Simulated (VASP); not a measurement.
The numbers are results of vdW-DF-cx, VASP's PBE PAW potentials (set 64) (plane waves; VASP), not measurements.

Input for VASP

INCAR:
```
SYSTEM=Pd
PREC=Accurate; ENCUT=520; LREAL=.FALSE.
LASPH=.TRUE.; ICHARG=11
EDIFF=1E-7; NELM=100; ALGO=Normal
LMAXMIX=4
ISMEAR=0; SIGMA=0.05
GGA=CX; LUSE_VDW=.TRUE.; AGGAC=0.0
LWAVE=.FALSE.; LCHARG=.FALSE.; LORBIT=11
```

### POSCAR
```
Pd
1
    0.0000000000     1.9413782888     1.9413782888
    1.9413782888    -0.0000000000     1.9413782888
    1.9413782888     1.9413782888     0.0000000000
Pd
1
Direct
  0.0000000000   0.0000000000   0.0000000000
```

**KPOINTS**
```
k-points along high-symmetry lines
15
Line-mode
Reciprocal
  0.000000   0.000000   0.000000 ! GAMMA
  0.500000   0.000000   0.500000 ! X

  0.500000   0.000000   0.500000 ! X
  0.625000   0.250000   0.625000 ! U

  0.375000   0.375000   0.750000 ! K
  0.000000   0.000000   0.000000 ! GAMMA

  0.000000   0.000000   0.000000 ! GAMMA
  0.500000   0.500000   0.500000 ! L

  0.500000   0.500000   0.500000 ! L
  0.500000   0.250000   0.750000 ! W

  0.500000   0.250000   0.750000 ! W
  0.500000   0.000000   0.500000 ! X
```

POTCAR, in this order: Pd (PBE.64 set). Program: vasp_std. Read from the step before: CHGCAR.

What VASP printed:

**OSZICAR**
```
       N       E                     dE             d eps       ncg     rms          rms(c)
DAV:   1     0.432327796915E+02    0.43233E+02   -0.53720E+03  1628   0.104E+03
DAV:   2    -0.239889443367E+01   -0.45632E+02   -0.44407E+02  1754   0.196E+02
DAV:   3    -0.276978524006E+01   -0.37089E+00   -0.36887E+00  1845   0.201E+01
DAV:   4    -0.277191422977E+01   -0.21290E-02   -0.21286E-02  2022   0.134E+00
DAV:   5    -0.277193957935E+01   -0.25350E-04   -0.25350E-04  2033   0.115E-01
DAV:   6    -0.277193991136E+01   -0.33202E-06   -0.33239E-06  2090   0.977E-03
DAV:   7    -0.277193991556E+01   -0.41967E-08   -0.43895E-08  1880   0.870E-04
   1 F= -.27719399E+01 E0= -.27702192E+01  d E =-.344149E-02
```

OUTCAR:
```
 val. band max:        9.9874824836   @ k =   0.5536   0.1071   0.5536

 cond. band min:      10.0138902172   @ k =   0.5000   0.0179   0.5179



 k-point     1 :       0.0000    0.0000    0.0000
  band No.  band energies     occupation
      1       2.5254      2.00000
      2       6.8919      2.00000
      3       6.8919      2.00000
      4       6.8919      2.00000
      5       8.5329      2.00000
      6       8.5329      2.00000
      7      27.0081      0.00000
      8      31.7606      0.00000
      9      31.7606      0.00000

 k-point     2 :       0.0357    0.0000    0.0357
  band No.  band energies     occupation
      1       2.5881      2.00000
      2       6.8568      2.00000
      3       6.9204      2.00000
      4       6.9204      2.00000
      5       8.4964      2.00000
      6       8.5467      2.00000
      7      27.0791      0.00000
      8      31.5079      0.00000
      9      31.7290      0.00000

 k-point     3 :       0.0714    0.0000    0.0714
  band No.  band energies     occupation
      1       2.7739      2.00000
      2       6.7547      2.00000
      3       7.0056      2.00000
      4       7.0056      2.00000
      5       8.3913      2.00000
      6       8.5875      2.00000
      7      27.2865      0.00000
      8      30.9329      0.00000
      9      31.6068      0.00000

 k-point     4 :       0.1071    0.0000    0.1071
  band No.  band energies     occupation
      1       3.0741      2.00000
      2       6.5940      2.00000
      3       7.1461      2.00000
      4       7.1461      2.00000
      5       8.2311      2.00000
      6       8.6537      2.00000
      7      27.6146      0.00000
      8      30.2915      0.00000
      9      31.3195      0.00000

 k-point     5 :       0.1429    0.0000    0.1429
  band No.  band energies     occupation
      1       3.4711      2.00000
      2       6.3872      2.00000
      3       7.3397      2.00000
      4       7.3397      2.00000
...
```

The density is held fixed in this step, so its total energy and stress have no physical meaning.

The crystal is elemental Pd in the fcc structure, run without spin polarization. It was relaxed first. Pd is a metal: the "val. band max" and "cond. band min" printed above are only the levels on either side of the Fermi level that this run sets by filling the k-points of this path, and the space between them is no band gap. The crystal's own Fermi level has to come from the step before, on a full k-mesh, and can differ, so the occupations near it are not to be trusted either.
